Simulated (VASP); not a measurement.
All values below come from MS2 meta-GGA, VASP's PBE PAW potentials (set 64) (plane waves; VASP).

VASP ran on this input.

KPOINTS:
```
Regular mesh
0
Gamma
11 11 6
0 0 0
```

### INCAR
```
! general
SYSTEM  = Er
PREC    = Accurate
ENCUT   = 520
LREAL   = .False.
LASPH   = .True.

! electronic loop
EDIFF   = 1E-6
NELM    = 100
ALGO    = Normal
LMAXMIX = 6
LMIXTAU = .True.

! smearing
ISMEAR  = 1
SIGMA   = 0.1

! functional
METAGGA = MS2

! ions
IBRION  = 2
NSW     = 60
ISIF    = 3
EDIFFG  = -0.01

! output
LWAVE   = .False.
LCHARG  = .False.
```

File POSCAR:
```
Er
1
    1.7618007506    -3.0515279889    -0.0000000000
    1.7618007506     3.0515279889     0.0000000000
   -0.0000000000    -0.0000000000     5.4369342394
Er
2
Direct
  0.3333330000   0.6666670000   0.2500000000
  0.6666670000   0.3333330000   0.7500000000
```

POTCAR, in this order: Er_3 (PBE.64 set). Program: vasp_std.

The 4f electrons are frozen in the core of the lanthanide potential, so the 4f levels and their magnetism are missing.

**Question.** Estimate the energy per atom (σ→0) and the band gap (on the k-mesh).

**Answer.** 
The energy per atom (σ→0) comes out as 10.375 eV/atom, and the band gap (on the k-mesh) is none (metal, semimetal or under 0.01 eV). The energy counts from the PBE potential's reference atom, not from an atom in MS2, so its positive sign doesn't mean that the metal is unbound.

OSZICAR:
```
...
DAV:   6     0.207514104800E+02   -0.11210E-04   -0.27531E-05  2535   0.542E-02    0.313E-03
DAV:   7     0.207514112921E+02    0.81214E-06   -0.75177E-07  1312   0.174E-02
   2 F= 0.20751411E+02 E0= 0.20750045E+02  d E =-.198146E-03
       N       E                     dE             d eps       ncg     rms          rms(c)
DAV:   1     0.207513953761E+02   -0.15104E-04   -0.50855E-04  2521   0.280E-01    0.218E-02
DAV:   2     0.207514001469E+02    0.47708E-05   -0.14595E-05  2735   0.609E-02    0.944E-03
DAV:   3     0.207513996748E+02   -0.47213E-06   -0.58484E-06  2392   0.287E-02
   3 F= 0.20751400E+02 E0= 0.20750029E+02  d E =-.209763E-03
```

The solid is Er metal in the hcp structure. This run relaxes it. Symmetry was kept, so distortions that lower it aren't found. The start is the result of an earlier pass, so the volume barely changes and ends at 29.28 Å³/atom.
